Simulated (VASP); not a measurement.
A convergence study with VASP on WC (wc): one setting is varied, all else stays as given below, so the limit is that of these other settings. The cell's lengths are 1 % over those of the tabulated start and one atom is moved, so it is off equilibrium.

```
CELL_PARAMETERS angstrom
      1.46955    -2.54534     0.00000
      1.46955     2.54534     0.00000
      0.00000     0.00000     2.86840
ATOMIC_POSITIONS crystal
  W  0.00000 0.00000 0.00000
  C  0.35395 0.68729 0.50000
```

Calculation: PBE GGA, VASP's PBE PAW potentials (set 64) (plane waves; VASP). The tightest run used: 1000 eV cut-off, 16×16×14 Γ-centred mesh, first-order Methfessel-Paxton smearing of 0.10 eV, potentials W_sv C.

```json
[
 {"setting": "ENCUT = 250", "E (eV/atom)": "-11.2330", "pressure (GPa)": "-21.53", "largest force (eV/Å)": "0.851", "plane waves": "205"},
 {"setting": "ENCUT = 300", "E (eV/atom)": "-11.2147", "pressure (GPa)": "-13.89", "largest force (eV/Å)": "0.840", "plane waves": "268"},
 {"setting": "ENCUT = 350", "E (eV/atom)": "-11.2114", "pressure (GPa)": "-9.22", "largest force (eV/Å)": "0.846", "plane waves": "332"}
]
```

Problem. These are the cheaper rows. Estimate the results at ENCUT = 1000, and how far the last row shown lies from them.

Solution. 
```tsv
quantity	tightest run	last row shown is off by
E (eV/atom)	-11.2107	-0.0007
pressure (GPa)	-5.72	-3.50
largest force (eV/Å)	0.853	-0.007
```

Left out are rungs that failed or repeat a setting and relaxations that didn't move; long series are thinned to 24 rows.

The compound is WC in the wc structure. The cell was not relaxed at this level, it is distorted from the ideal structure.
